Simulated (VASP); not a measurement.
Elastic constants (GPa) of a crystal from r2SCAN meta-GGA, VASP's PBE PAW potentials (set 64) (VASP 6.6.1):

```
       xx     yy     zz    yz    xz     xy
--  -----  -----  -----  ----  ----  -----
xx  623.4  111.8  -46.9   0.0   0.0    0.0
yy  111.8  623.4  -46.9   0.0   0.0    0.0
zz  -46.9  -46.9  498.0   0.0   0.0    0.0
yz    0.0    0.0    0.0  26.5   0.0    0.0
xz    0.0    0.0    0.0   0.0  26.5    0.0
xy    0.0    0.0    0.0   0.0   0.0  255.8
```

Finite-difference elastic constants of metals are sensitive to mesh and smearing; shear constants can be off by tens of GPa.

Question: Work out the Voigt, Reuss and Hill moduli, Young's modulus and Poisson's ratio.

Answer: All eigenvalues are positive (smallest 26.5 GPa), so the crystal is stable. K_V = (C11+C22+C33+2(C12+C13+C23))/9 = (1744.8 + 2×18.0)/9 = 197.9 GPa; G_V = (1744.8 − 18.0 + 3×308.8)/15 = 176.9 GPa. From the compliances, K_R = 188.5 GPa and G_R = 57.8 GPa. Hill: K = 193.2 GPa, G = 117.3 GPa, E = 9KG/(3K+G) = 292.7 GPa, ν = (3K−2G)/(2(3K+G)) = 0.247. K/G = 1.65, below Pugh's 1.75; universal anisotropy A^U = 10.36.

Question: With a density of 3.19 g/cm³, what are the mean sound speeds?

Answer: v_l = √((K+4G/3)/ρ) = 10.47 km/s and v_t = √(G/ρ) = 6.06 km/s. The crystal is AlB2 (AlB2 type), hexagonal.

The compound is AlB2 in the AlB2 type structure. It was relaxed first. The electron count is odd and the run is not spin-polarised, which forces a metal.
